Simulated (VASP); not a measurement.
```xyz
2
Lattice="0.0000 2.2405 2.2405 2.2405 0.0000 2.2405 2.2405 2.2405 0.0000" Properties=species:S:1:pos:R:3 pbc="T T T"
Nb     0.0000     0.0000     0.0000
C      2.2405     2.2405     2.2405
```

Level of theory: r2SCAN meta-GGA, VASP's PBE PAW potentials (set 64) (plane waves; VASP). Numerical set-up: 520 eV cut-off, 14×14×14 Γ-centred mesh, first-order Methfessel-Paxton smearing of 0.10 eV, potentials Nb_sv C.

Problem. Predict the energy per atom (σ→0), band gap (on the k-mesh) with the smallest direct gap where there is one.

Solution. 
```json
{
 "band gap (on the k-mesh)": "none (metal, semimetal or under 0.01 eV)",
 "energy per atom (σ→0)": "-18.037 eV/atom"
}
```

The absolute energy has meaning only against runs of the same code, potentials and settings.

The compound is NbC in the rock salt structure. It was relaxed first. The electron count is odd and the run is not spin-polarised, which forces a metal.
